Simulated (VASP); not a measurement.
VASP runs on ferromagnetic hcp Tb (its atoms slightly displaced, which lowers the space group to C2/m) share one base input (revPBE GGA, plane waves, VASP's PBE PAW potentials (set 64)) and change the settings named in each case.

KPOINTS:
```
Automatic mesh
0
Gamma
8 8 5
0 0 0
```

**INCAR**
```
ALGO = Normal
EDIFF = 1E-6
ENCUT = 300
GGA = RE
ISIF = 2
ISMEAR = -1
ISPIN = 2
LASPH = T
LCHARG = F
LMAXMIX = 6
LORBIT = 11
LREAL = F
LWAVE = F
NELM = 100
PREC = Accurate
SIGMA = 0.05
SYSTEM = Tb
```

POSCAR:
```
Tb
1
    3.6724800000     0.0000000000     0.0000000000
   -1.8362400000     3.1804610000     0.0000000000
    0.0000000000     0.0000000000     5.6014300000
Tb
2
Direct
  0.3306770000   0.6694260000   0.2514760000
  0.6693230000   0.3305740000   0.7485240000
```

POTCAR, in this order: Tb (PBE.64 set). Program: vasp_std. The INCAR's line for the spin-polarised start is left out here.

```
change                                                                                                         E(σ→0) (eV/atom)  pressure (GPa)  largest force (eV/Å)  −TS (eV)
-------------------------------------------------------------------------------------------------------------  ----------------  --------------  --------------------  --------
base run                                                                                                                -9.2167            1.30                 0.045   -0.0836
ENCUT = 180, ISPIN removed, the spin start removed, KPOINTS 6×6×6 Γ-centred mesh, POTCAR Tb_3 (PBE.64 set)              -4.2649            0.55                 0.086   -0.0216
ENCUT = 150, ISMEAR = 0, SIGMA = 0.136, KPOINTS 4×4×4 Γ-centred mesh (not converged)                                    -6.6378         -123.49                 0.081   -0.0990
ENCUT = 150, ISMEAR = 1, SIGMA = 0.2, KPOINTS 2×2×2 Γ-centred mesh shifted by (0.5, 0.5, 0.5) (not converged)           -6.1936         -227.28                 0.366   -0.0167
```
 Energies of different potentials or functionals have different zeros.  All runs but the Tb_3 one start ferromagnetic, with 6 μB on each atom. At 300 eV the pressure can carry a Pulay error. At 150 eV the basis is far too small for this potential, and the large negative pressures are artefacts of the cutoff, not a property of the crystal.

Left out are runs that ran out of time, are held back, or changed the cell or the kind of run, fixed moments of cells without a moment, rows past the twelfth, gaps on odd meshes, pressures of charged cells and columns that move by less than the noise.

The structure comes from a computed database's Tb entry; how it stands against other phases isn't given here. The cell was not relaxed at this level, its atoms were moved at random.
